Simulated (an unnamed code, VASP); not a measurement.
**LiSi2N2: VASP beside the unnamed code**

```
Li Si N
1.0
    -1.85881    1.85881    4.31312
     1.85881   -1.85881    4.31312
     1.85881    1.85881   -4.31312
Li Si N
1 2 2
Direct
  0.00000 0.00000 0.00000
  0.36300 0.36300 0.00000
  0.63700 0.63700 0.00000
  0.75000 0.25000 0.50000
  0.25000 0.75000 0.50000
```

Change from the starting cell: species swapped into the SrSi2Au2 type (I4/mmm, No. 139).

Alike in both runs: task relaxation of cell and atoms; functional PBE; k mesh 6 × 6 × 6; occupations gaussian, width 0.1 eV; no spin polarisation.

|  | VASP | unnamed code |
| --- | --- | --- |
| version | VASP 6.6.1 | unnamed code |
| potentials or method | VASP PAW PBE potentials, release 64 (Li_sv, Si, N) | scalar-relativistic, plane waves, PAW |
| plane-wave cutoff (eV) | 600 | 420 |
| valence electrons in the cell | 21 | 21 |

VASP gave:

* gap on the k mesh at the Fermi level, each at its own relaxed structure (eV): none
* relaxed volume (Å³/atom): 10.00
* relaxed cell length with the largest relative difference (Å): 4.577
* energy change over the relaxation (meV/atom): -370

Q: Which values does the unnamed code return?

A: gap on the k mesh at the Fermi level, each at its own relaxed structure (eV): none; relaxed volume (Å³/atom): 10.01; relaxed cell length with the largest relative difference (Å): 4.578; energy change over the relaxation (meV/atom): -368.

A gap of «none» marks a metal or a gap that the smearing closes.

Caveats: the k mesh is coarse (spacing up to 0.40 Å⁻¹), so the values aren't converged; the cutoff is under 1.25 times the usual one of these potentials, so pressure, stress and relaxed cells hold a basis-set (Pulay) error (VASP); the volume moved by over 15 % (VASP).

How long it took:

- unnamed code: 10 s of wall time on 1 thread of an Intel Xeon 6975P-C (Granite Rapids), started by `dft run input.yaml --threads 1 --pin off --max-ram 2560MiB --backend cpu --events-out ev --progress --plain --runs-dir out`.

Each time is that of a single run on a host shared with other jobs, which can slow it. The unnamed code's time covers its whole relaxation, of 9 steps. The unnamed code was a development build.
